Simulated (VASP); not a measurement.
Given:

```xyz
3
Lattice="1.8360 -3.2206 0.0000 1.8360 3.2206 0.0000 0.0000 0.0000 5.9576" Properties=species:S:1:pos:R:3 pbc="T T T"
Zr     0.0000     0.0000     0.0000
S      1.8360     1.0735     1.4894
S      1.8848    -1.0735     4.4682
```

All values below come from PBE GGA, VASP's PBE PAW potentials (set 64) (plane waves; VASP 6.6.1). Settings: 400 eV cut-off, 6×6×4 Γ-centred mesh, Gaussian smearing of 0.050 eV, potentials Zr_sv S.

**Question.** Which forces act on the atoms, in eV/Å?

**Answer.** 
```json
[
 {"atom": "Zr1", "Fx": "0.041", "Fy": "0.009", "Fz": "0.016"},
 {"atom": "S2", "Fx": "0.131", "Fy": "0.029", "Fz": "-0.555"},
 {"atom": "S3", "Fx": "-0.172", "Fy": "-0.038", "Fz": "0.538"}
]
```

**Question.** Give the stress tensor in GPa (positive for a compressed cell).

**Answer.** 
```
-1.43   0.27   0.99
 0.27  -2.84   0.24
 0.99   0.24  -2.26
```
The pressure is its mean diagonal, -2.18 GPa.

The compound is ZrS2 in the 1T layered structure. The cell was not relaxed at this level, atoms are displaced from their ideal sites.
